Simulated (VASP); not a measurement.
Input of a VASP 6.6.1 run:

File INCAR:

```
  ALGO = Fast
  EDIFF = 1E-6
  ENCUT = 520
  GGA = PE
  ISIF = 2
  ISMEAR = -1
  LASPH = True
  LCHARG = False
  LREAL = False
  LWAVE = False
  NBANDS = 45
  NELM = 100
  PREC = Accurate
  SIGMA = 0.05
```

File KPOINTS:

```
Automatic mesh
0
Gamma
  4 4 2
  0.5 0.5 0.5
```

The input POSCAR:

```
Li3Al4InSnPt2
1.0
   -4.5770790000      0.0133710000      0.0384290000
   -2.3001190000      3.9766230000      0.0214000000
    0.0955740000     -0.0062760000    -11.2423380000
Li Sn In Pt Al
3 1 1 2 4
Direct
    0.3686786981      0.9573421213      0.7815967706
    0.8931709833      0.9611086090      0.5819294342
    0.6585993843      0.6737294107      0.1375084191
    0.0585889923      0.5953207136      0.8608087019
    0.7261468185      0.3087793312      0.7796844370
    0.2155392730      0.3796527675      0.3495702164
    0.9647970692      0.0763557361      0.0707900082
    0.5380328760      0.7025426808      0.4438209809
    0.3043052247      0.3549399490      0.0820952777
    0.2665033505      0.3029104630      0.5851068293
    0.8929834727      0.0542898296      0.3026238194
```

Potentials or basis: VASP PAW PBE potentials, release 64 (Li_sv, Sn_d, In_d, Pt, Al).

Launch:

```sh
$ cat potpaw_PBE.64/Li_sv/POTCAR potpaw_PBE.64/Sn_d/POTCAR potpaw_PBE.64/In_d/POTCAR potpaw_PBE.64/Pt/POTCAR potpaw_PBE.64/Al/POTCAR > POTCAR
$ mpirun -np 1 vasp_std > vasp.out
```

Problem. What does it give for the band gap on the k mesh?

Solution. None (metal or under the smearing width).

Problem. Estimate the largest force.

Solution. 2.446 eV/Å.

Forces on the atoms (eV/Å):
```
Li  -0.400 -0.233 -0.024
Li  -0.490 -0.324  0.592
Li   0.088  0.543 -0.485
Sn  -0.891  1.864 -1.309
In   1.455 -0.976  0.783
Pt  -0.185  0.290 -0.756
Pt   0.752 -1.100 -0.147
Al  -0.052 -0.195  0.457
Al  -0.799 -0.021 -1.126
Al   0.427  0.256  1.239
Al   0.095 -0.105  0.775
```

Caveat: the k mesh is coarse (spacing up to 0.40 Å⁻¹), so the values aren't converged. The run has no spin-orbit coupling, so splittings on Pt are missing.

Cost: the PBE single point behind this (11 atoms in its input) needed 7.8 min (wall time) on one MPI rank of Intel Xeon 6975P-C (Granite Rapids). The host was shared, so the time is rough.
